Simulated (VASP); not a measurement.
TaOs3:

```
CELL_PARAMETERS angstrom
-1.88864 1.88864 4.21877
1.88864 -1.88864 4.21877
1.88864 1.88864 -4.21877
ATOMIC_POSITIONS crystal
Ta 0.00000 0.00000 0.00000
Os 0.50000 0.50000 0.00000
Os 0.25000 0.75000 0.50000
Os 0.75000 0.25000 0.50000
```

The cell was built by a generator and needn't be a form met in nature.

```yaml
Program: VASP 6.6.1
Task: relaxation of cell and atoms
Functional: PBE
Potentials_or_basis: VASP PAW PBE potentials, release 64 (Ta_pv, Os)
Cutoff: 600 eV
k_mesh: 6 × 6 × 6
Occupations: gaussian, width 0.1 eV
Spin: no spin polarisation
```

At the start: pressure 5.7 GPa; volume 15.05 Å³/atom.

Task: How do energy, volume and symmetry change on relaxing?

Result: Over 9 steps the energy falls by 87.7 meV/atom and the volume is 15.21 Å³/atom (+1.1 %); space group I4/mmm (No. 139, to 0.05 Å).

The path:
| step | energy change (eV) | largest force (eV/Å) | pressure (GPa) | volume (Å³) |
| --- | --- | --- | --- | --- |
| 1 | 0.0000 | 0.0000 | 5.74 | 60.19 |
| 2 | -0.0876 | 0.0000 | -17.53 | 64.64 |
| 3 | -0.2796 | 0.0000 | -8.77 | 62.62 |
| 4 | -0.0171 | 0.0000 | 21.55 | 57.59 |
| 5 | -0.3502 | 0.0000 | -1.05 | 61.07 |
| 6 | -0.3506 | 0.0000 | -0.54 | 60.96 |
| 7 | -0.3506 | 0.0000 | -0.34 | 60.93 |
| 8 | -0.3507 | 0.0000 | 0.47 | 60.79 |
| 9 | -0.3509 | 0.0000 | 0.12 | 60.85 |

Final structure:
```
Ta Os
1.0
    -1.95706    1.95706    3.97164
     1.95706   -1.95706    3.97164
     1.95706    1.95706   -3.97164
Ta Os
1 3
Direct
  0.00000 0.00000 0.00000
  0.50000 0.50000 0.00000
  0.25000 0.75000 0.50000
  0.75000 0.25000 0.50000
```

Caveat: the k mesh is coarse (spacing up to 0.39 Å⁻¹), so the values aren't converged.

Time and hardware: the PBE cell relaxation behind this (4 atoms in its input) took 12 min (wall time) on one MPI rank of Intel Xeon Platinum 8259CL (Skylake/Cascade Lake). The command was `mpirun -np 1 vasp_std > vasp.out`. The host was shared, so the time is rough.
